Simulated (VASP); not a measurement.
Consider the following.

```
CdI2
1.0
    2.11072    -3.65587     0.00000
    2.11072     3.65587     0.00000
    0.00000     0.00000     6.85359
Cd I
1 2
Direct
  0.00000   0.00000   0.00000
  0.33333   0.66667   0.24859
  0.66667   0.33333   0.75141
```

Computed with PBEsol GGA, VASP's PBE PAW potentials (set 64) (plane waves; VASP 6.6.1). Settings: 480 eV cut-off, 8×8×6 Γ-centred mesh, Gaussian smearing of 0.050 eV, potentials Cd I.

Without a dispersion term in the relaxation, distances and binding between the weakly bound layers, chains or molecules are unreliable, and so is what depends on them.

Each row applies one change to this cell, which was relaxed at other settings and keeps the small stress of the first row; at a fixed cut-off the stress holds a Pulay part, so it need not integrate to ΔE exactly. Stress is in GPa, positive when the cell is compressed.

```tsv
change	ΔE (meV/atom)	σxx	σyy	σzz	largest shear component, with its sign (GPa)
none	0.0	0.18	0.18	0.26	0.00
isotropic strain of +0.5 % with the ions relaxed	-0.2	-0.15	-0.15	0.10	0.00
isotropic strain of -0.5 % with the ions relaxed	1.1	0.48	0.48	0.38	0.00
isotropic strain of +1.0 % with the ions relaxed	0.3	-0.43	-0.43	0.01	0.00
isotropic strain of -1.0 % with the ions relaxed	3.1	0.85	0.85	0.58	0.00
isotropic strain of +1.5 % with the ions relaxed	1.6	-0.69	-0.69	-0.07	0.00
isotropic strain of -1.5 % with the ions relaxed	6.0	1.22	1.22	0.79	0.00
isotropic strain of +2.0 % with the ions relaxed	3.5	-0.92	-0.92	-0.13	0.00
isotropic strain of -2.0 % with the ions relaxed	10.1	1.64	1.64	1.05	0.00
isotropic strain of +2.5 % with the ions relaxed	6.0	-1.14	-1.14	-0.17	0.00
isotropic strain of -2.5 % with the ions relaxed	15.3	2.10	2.10	1.35	0.00
isotropic strain of +3.0 % with the ions relaxed	___	___	___	___	___
isotropic strain of -3.0 % with the ions relaxed	___	___	___	___	___
```

Task: Fill in the missing entries.

Result: 
- isotropic strain of +3.0 % with the ions relaxed, ΔE (meV/atom): 9.1
- isotropic strain of +3.0 % with the ions relaxed, σxx: -1.34
- isotropic strain of +3.0 % with the ions relaxed, σyy: -1.34
- isotropic strain of +3.0 % with the ions relaxed, σzz: -0.19
- isotropic strain of +3.0 % with the ions relaxed, largest shear component, with its sign (GPa): 0.00
- isotropic strain of -3.0 % with the ions relaxed, ΔE (meV/atom): 21.8
- isotropic strain of -3.0 % with the ions relaxed, σxx: 2.58
- isotropic strain of -3.0 % with the ions relaxed, σyy: 2.58
- isotropic strain of -3.0 % with the ions relaxed, σzz: 1.70
- isotropic strain of -3.0 % with the ions relaxed, largest shear component, with its sign (GPa): 0.00

Failed runs are left out, and for metals the shear rows, which the mesh's noise covers.

The compound is CdI2 in the 1T layered structure.
